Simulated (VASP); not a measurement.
Level of theory: exact exchange on PBE orbitals, VASP's PBE PAW potentials (set 64) (plane waves; VASP).

A VASP calculation is set up with these files.

**INCAR**
```
SYSTEM = Si
PREC = Normal
ENCUT = 350
EDIFF = 1E-8
NELM = 1
ALGO = Eigenval
LREAL = .FALSE.
LASPH = .TRUE.
ISMEAR = 0
SIGMA = 0.01
GGA = PE
LWAVE = .FALSE.
LCHARG = .FALSE.
AEXX = 1.0
ALDAC = 0.0
AGGAC = 0.0
LHFCALC = .TRUE.
PRECFOCK = Normal
ISYM = 3
```

### KPOINTS
```
Regular mesh
0
Gamma
 6 6 6
```

**POSCAR**
```
Si
1
    0.0000000000     2.7860640000     2.7860640000
    2.7860640000     0.0000000000     2.7860640000
    2.7860640000     2.7860640000     0.0000000000
Si
2
Direct
  0.0000000000   0.0000000000   0.0000000000
  0.2500000000   0.2500000000   0.2500000000
```

POTCAR, in this order: Si_GW (PBE.64 set). Program: vasp_std. Read from the step before: WAVECAR.

Output of the run:

File OUTCAR:
```
 ion  position               nearest neighbor table
   1  0.000  0.000  0.000-   2 2.41   2 2.41   2 2.41   2 2.41
   2  0.250  0.250  0.250-   1 2.41   1 2.41   1 2.41   1 2.41
  LATTYP: Found a face centered cubic cell.
 ALAT       =     5.5721280000
 Subroutine PRICEL returns:
 Original cell was already a primitive cell.
 Subroutine GETGRP returns: Found 48 space group operations
The static configuration has the point symmetry T_d .
 The point group associated with its full space group is O_h .
The dynamic configuration has the point symmetry T_d .
 Subroutine INISYM returns: Found 48 space group operations
 Subroutine IBZKPT returns following result:
 Found     16 irreducible k-points:

 Following reciprocal coordinates:
            Coordinates               Weight
  0.000000  0.000000  0.000000      1.000000
  0.166667  0.000000  0.000000      8.000000
  0.333333  0.000000  0.000000      8.000000
  0.500000  0.000000  0.000000      4.000000
  0.166667  0.166667  0.000000      6.000000
  0.333333  0.166667  0.000000     24.000000
  0.500000  0.166667  0.000000     24.000000
 -0.333333  0.166667  0.000000     24.000000
 -0.166667  0.166667  0.000000     12.000000
  0.333333  0.333333  0.000000      6.000000
  0.500000  0.333333  0.000000     24.000000
 -0.333333  0.333333  0.000000     12.000000
  0.500000  0.500000  0.000000      3.000000
  0.500000  0.333333  0.166667     24.000000
 -0.333333  0.333333  0.166667     24.000000
 -0.333333  0.500000  0.166667     12.000000
 Subroutine IBZKPT_HF returns following result:
   k-points           NKPTS =     16   k-points in BZ     NKDIM =    216   number of bands    NBANDS=      8
   number of dos      NEDOS =    301   number of ions     NIONS =      2
   total plane-waves  NPLWV =   5832
   dimension x,y,z NGX =    18 NGY =   18 NGZ =   18
   dimension x,y,z NGXF=    36 NGYF=   36 NGZF=   36
   ions per type =               2
   PREC   = normal    normal or accurate (medium, high low for compatibility)
   ISTART =      1    job   : 0-new  1-cont  2-samecut
   ICHARG =      0    charge: 1-file 2-atom 10-const
   ISPIN  =      1    spin polarized calculation?
   LNONCOLLINEAR =      F non collinear calculations
   LSORBIT =      F    spin-orbit coupling
   INIWAV =      1    electr: 0-lowe 1-rand  2-diag
   ENCUT  =  350.0 eV  25.72 Ry    5.07 a.u.   6.01  6.01  6.01*2*pi/ulx,y,z
   NELM   =      1;   NELMIN=  2; NELMDL=  0     # of ELM steps
   EDIFF  = 0.1E-07   stopping-criterion for ELM
   LREAL  =      F    real-space projection
   NLSPLINE    = F    spline interpolate recip. space projectors
   LMAXMIX     =    2 max onsite mixed and CHGCAR
   VOSKOWN=      0    Vosko Wilk Nusair interpolation
   EDIFFG = 0.1E-06   stopping-criterion for IOM
   NSW    =      0    number of steps for IOM
   NBLOCK =      1;   KBLOCK =      1    inner block; outer block
   IBRION =     -1    ionic relax: 0-MD 1-quasi-New 2-CG
   NFREE  =      0    steps in history (QN), initial steepest desc. (CG)
   ISIF   =      0    stress and relaxation
   ISYM   =      3    0-nonsym 1-usesym 2-fastsym
   TEIN   =    0.0    initial temperature
   TEBEG  =    0.0;   TEEND  =   0.0 temperature during run
   SMASS  =  -3.00    Nose mass-parameter (am)
   PSTRESS=    0.0 pullay stress
   NELECT =       8.0000    total number of electrons
   EFERMI =   0.00;   METHOD = LEGACY
   ISMEAR =     0;   SIGMA  =   0.01  broadening in eV -4-tet -1-fermi 0-gaus
   IALGO  =      3    algorithm
   LDIAG  =      T    sub-space diagonalisation (order eigenvalues)
   IMIX   =      1    mixing-type and parameters
     AMIX     =   0.40;   BMIX     =  1.00
     AMIX_MAG =   1.60;   BMIX_MAG =  1.00
     AMIN     =   0.10
   GGA     = PE    functional components
...
```

File OSZICAR:
```
       N       E                     dE             d eps       ncg     rms          rms(c)
EIG:   1    -0.184631214830E+02   -0.18463E+02    0.00000E+00     0   0.000E+00
   1 F= -.18463121E+02 E0= -.18463121E+02  d E =-.407192E-43
```

### OUTCAR
```
------------------------ aborting loop because EDIFF is reached ----------------------------------------
  volume of cell :       43.25
      direct lattice vectors                 reciprocal lattice vectors
     0.000000000  2.786064000  2.786064000    -0.179464650  0.179464650  0.179464650
     2.786064000  0.000000000  2.786064000     0.179464650 -0.179464650  0.179464650
     2.786064000  2.786064000  0.000000000     0.179464650  0.179464650 -0.179464650
 POSITION                                       TOTAL-FORCE (eV/Angst)
 -----------------------------------------------------------------------------------
      0.00000      0.00000      0.00000        -0.000000     -0.000000      0.000000
      1.39303      1.39303      1.39303         0.000000      0.000000     -0.000000
 -----------------------------------------------------------------------------------
    total drift:                                0.000000     -0.000000      0.000000
  FREE ENERGIE OF THE ION-ELECTRON SYSTEM (eV)
  ---------------------------------------------------
  free  energy   TOTEN  =       -18.4631214830 eV

  energy  without entropy=      -18.4631214830  energy(sigma->0) =      -18.46312148

  exchange ACFDT corr.  =         0.00000000  see jH, gK, PRB 81, 115126
```
(Selected blocks of OUTCAR.)

OUTCAR:
```
 val. band max:        3.4638938865   @ k =   0.0000   0.0000   0.0000

 cond. band min:       9.2417675571   @ k =   0.3333   0.3333   0.0000


 Fermi energy:         4.8389002430

 k-point     1 :       0.0000    0.0000    0.0000
  band No.  band energies     occupation
      1     -13.5983      2.00000
      2       3.4639      2.00000
      3       3.4639      2.00000
      4       3.4639      2.00000
      5      11.8708      0.00000
      6      11.6149      0.00000
      7      11.6149      0.00000
      8      11.6149      0.00000

 k-point     2 :       0.1667    0.0000    0.0000
  band No.  band energies     occupation
      1     -13.1130      2.00000
      2       0.2436      2.00000
      3       2.9396      2.00000
      4       2.9396      2.00000
      5      11.0674      0.00000
      6      12.4189      0.00000
      7      12.4189      0.00000
      8      14.6601      0.00000

 k-point     3 :       0.3333    0.0000    0.0000
  band No.  band energies     occupation
      1     -11.7469      2.00000
      2      -4.1393      2.00000
      3       2.1243      2.00000
      4       2.1243      2.00000
      5      10.2373      0.00000
      6      12.9282      0.00000
      7      12.9282      0.00000
      8      18.0359      0.00000

 k-point     4 :       0.5000    0.0000    0.0000
  band No.  band energies     occupation
      1     -10.4853      2.00000
      2      -6.4533      2.00000
      3       1.8115      2.00000
      4       1.8115      2.00000
      5       9.9354      0.00000
      6      12.7603      0.00000
      7      12.7603      0.00000
      8      17.6498      0.00000

 k-point     5 :       0.1667    0.1667    0.0000
  band No.  band energies     occupation
      1     -12.9467      2.00000
      2       0.6090      2.00000
      3       2.0049      2.00000
      4       2.0049      2.00000
      5      10.4560      0.00000
      6      13.4812      0.00000
      7      13.8006      0.00000
...
```

The energy is that of exact exchange on fixed PBE orbitals, with no correlation energy in it. The mesh is coarse, and exact exchange converges slowly with k-points.

The compound is Si in the diamond structure. This cell is one point of a volume scan, at 1.08 of the reference volume.
